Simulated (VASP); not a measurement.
Input of a VASP 6.6.1 run:

INCAR

```
SYSTEM = AlVN
ALGO = Normal
DIPOL = 0.5 0.5 0.448
EDIFF = 1E-7
ENCUT = 520
GGA = PE
IDIPOL = 3
ISIF = 2
ISMEAR = 1
KPAR = 4
LASPH = .True.
LCHARG = .True.
LDIPOL = .True.
LREAL = .False.
LVACPOTAV = .True.
LVHAR = .True.
LWAVE = .False.
NELM = 100
PREC = Accurate
SIGMA = 0.1
```

KPOINTS

```
k-points
0
Gamma
  11 11 1
  0 0 0
```

POSCAR

```
AlVN                                    
1.0
    2.9124880100      0.0000000000      0.0000000000
    0.0000000000      2.9124880100      0.0000000000
    0.0000000000      0.0000000000     26.8333183600
  V               N               Al            
     4     4     4
Selective dynamics
Direct
     0.0000000000000000    0.0000000000000000    0.2236026100000004   F   F   F
     0.5000000000000000    0.5000000000000000    0.2980316378179079   T   T   T
     0.0000000000000000    0.0000000000000000    0.3804944053843311   T   T   T
     0.5000000000000000    0.5000000000000000    0.4509696282835499   T   T   T
     0.5000000000000000    0.5000000000000000    0.2236026100000004   F   F   F
     0.0000000000000000    0.0000000000000000    0.2968018109092080   T   T   T
     0.5000000000000000    0.5000000000000000    0.3757305503109322   T   T   T
     0.0000000000000000    0.0000000000000000    0.4553486277944342   T   T   T
     0.5000000000000000    0.5000000000000000    0.5551056925542612   T   T   T
     0.0000000000000000    1.0000000000000000    0.6276655020641331   T   T   T
     0.5000000000000000    0.5000000000000000    0.7021832553605160   T   T   T
     0.0000000000000000    0.0000000000000000    0.7774662996848843   T   T   T
```

Potentials or basis: VASP PAW PBE potentials, release 64 (V_sv, N, Al).

Launch:

```console
$ cat potpaw_PBE.64/V_sv/POTCAR potpaw_PBE.64/N/POTCAR potpaw_PBE.64/Al/POTCAR > POTCAR
$ mpirun -np 4 vasp_std > vasp.out
```

Estimate the band gap on the k mesh.

none (metal or under the smearing width).

Estimate the largest force.

1.889 eV/Å.

Forces in eV/Å, atoms in the order of the input:
```
V    0.000  0.000  1.889
V    0.000  0.000 -0.003
V    0.000  0.000 -0.007
V    0.000  0.000  0.012
N    0.000  0.000 -1.878
N    0.000  0.000 -0.016
N    0.000  0.000  0.003
N    0.000  0.000 -0.011
Al   0.000  0.000 -0.005
Al   0.000  0.000 -0.005
Al   0.000  0.000  0.008
Al   0.000  0.000  0.012
```

Caveat: the run has no spin polarisation. With open d or f shells a metallic result of PBE can be an artefact of self-interaction; +U or a hybrid may open a gap.

Time and hardware: the VASP run behind this took 2.6 min of wall time on 4 MPI ranks of Intel Xeon 6975P-C (Granite Rapids). The host was shared, so the time is rough.
